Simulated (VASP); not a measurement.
All values below come from PBE GGA, VASP's PBE PAW potentials (set 64) (plane waves; VASP).

VASP input:

KPOINTS:
```
Automatic mesh
0
Gamma
3 5 1
0 0 0
```

POSCAR:
```
CdS(100) slab
1
    6.8297415971     0.0000000000     0.0000000000
    0.0000000000     4.2051558542     0.0000000000
    0.0000000000     0.0000000000    26.1613868022
Cd S
6 6
Direct
  0.0453420992   0.0000000000   0.6402071247
  0.4845713445   0.5000000000   0.6218015998
  0.9858408284   0.5000000000   0.5190545752
  0.4858408284   0.0000000000   0.4809454248
  0.9845713445   0.0000000000   0.3781984002
  0.5453420992   0.5000000000   0.3597928753
  0.3840603767   0.0000000000   0.6692196791
  0.8672748389   0.5000000000   0.6137707753
  0.3639105123   0.5000000000   0.5262159075
  0.8639105123   0.0000000000   0.4737840925
  0.3672748389   0.0000000000   0.3862292247
  0.8840603767   0.5000000000   0.3307803209
```

### INCAR
```
LWAVE=F
NELM=100   ! most electronic steps
ALGO=Normal
DIPOL=0.5 0.5 0.5
SYSTEM=CdS(100) slab
PREC=Normal
LREAL=F   ! projection in real space or not
EDIFF=1E-6
IDIPOL=3
SIGMA=0.05   ! width (eV)
LVHAR=T
ENCUT=400   ! plane-wave cut-off (eV)
ISMEAR=0   ! Gaussian
NELMIN=4
LCHARG=F
LORBIT=11   ! lm-projected
LMAXMIX=4
LDIPOL=T
GGA=PE
LASPH=T   ! aspherical one-centre terms
```

POTCAR, in this order: Cd S (PBE.64 set). Program: vasp_std. Read from the step before: WAVECAR.

Output

### OSZICAR
```
       N       E                     dE             d eps       ncg     rms          rms(c)
DAV:   1    -0.357312989545E+02   -0.35731E+02   -0.20684E-05   824   0.295E-02    0.769E-03
DAV:   2    -0.357312967489E+02    0.22056E-05   -0.69125E-06   744   0.173E-02    0.367E-03
DAV:   3    -0.357312964538E+02    0.29514E-06   -0.23042E-06   672   0.565E-03    0.225E-03
DAV:   4    -0.357312964621E+02   -0.83510E-08   -0.34336E-07   528   0.286E-03
   1 F= -.35731296E+02 E0= -.35731296E+02  d E =-.573390E-12
```

### OUTCAR
```
------------------------ aborting loop because EDIFF is reached ----------------------------------------
  FORCE on cell =-STRESS in cart. coord.  units (eV):
  Direction    XX          YY          ZZ          XY          YZ          ZX
  --------------------------------------------------------------------------------------
  Total       -0.2170067     -1.2721426     -0.4657754      0.0000000      0.0000000      0.0000000
  in kB       -0.4627395     -2.7126843     -0.9932076      0.0000000      0.0000000      0.0000000
  external PRESSURE =      -1.3895438 kB  Pullay stress =       0.0000000 kB
  volume of cell :      751.36
      direct lattice vectors                 reciprocal lattice vectors
     6.829741597  0.000000000  0.000000000     0.146418424  0.000000000  0.000000000
     0.000000000  4.205155854  0.000000000     0.000000000  0.237803314  0.000000000
     0.000000000  0.000000000 26.161386802     0.000000000  0.000000000  0.038224273
 POSITION                                       TOTAL-FORCE (eV/Angst)
 -----------------------------------------------------------------------------------
      0.30967      0.00000     16.74871        -0.002498      0.000000     -0.000403
      3.30950      2.10258     16.26719        -0.008936      0.000000      0.017272
      6.73304      2.10258     13.57919         0.017454      0.000000      0.000162
      3.31817      0.00000     12.58220         0.017454      0.000000     -0.000162
      6.72437      0.00000      9.89419        -0.008936      0.000000     -0.017272
      3.72455      2.10258      9.41268        -0.002498      0.000000      0.000403
      2.62303      0.00000     17.50771         0.012648      0.000000      0.026187
      5.92326      2.10258     16.05709        -0.010767      0.000000      0.000439
      2.48541      2.10258     13.76654        -0.007901      0.000000      0.012469
      5.90029      0.00000     12.39485        -0.007901      0.000000     -0.012469
      2.50839      0.00000     10.10429        -0.010767      0.000000     -0.000439
      6.03790      2.10258      8.65367         0.012648      0.000000     -0.026187
 -----------------------------------------------------------------------------------
    total drift:                               -0.002426      0.000000      0.000005
  FREE ENERGIE OF THE ION-ELECTRON SYSTEM (eV)
  ---------------------------------------------------
  free  energy   TOTEN  =       -35.7312964621 eV

  energy  without entropy=      -35.7312964621  energy(sigma->0) =      -35.73129646

 total charge

# of ion       s       p       d       tot
------------------------------------------
    1        0.463   0.282   9.548  10.292
    2        0.421   0.292   9.559  10.273
    3        0.417   0.298   9.560  10.275
    4        0.417   0.298   9.560  10.275
    5        0.421   0.292   9.559  10.273
    6        0.463   0.282   9.548  10.292
    7        1.340   2.344   0.000   3.684
    8        1.328   2.374   0.000   3.702
    9        1.327   2.376   0.000   3.703
   10        1.327   2.376   0.000   3.703
   11        1.328   2.374   0.000   3.702
   12        1.340   2.344   0.000   3.684
--------------------------------------------------
tot         10.591  15.934  57.333  83.859
```
(Selected blocks of OUTCAR.)

The cell is a thin slab with vacuum, built from CdS (wurtzite): (100) face.
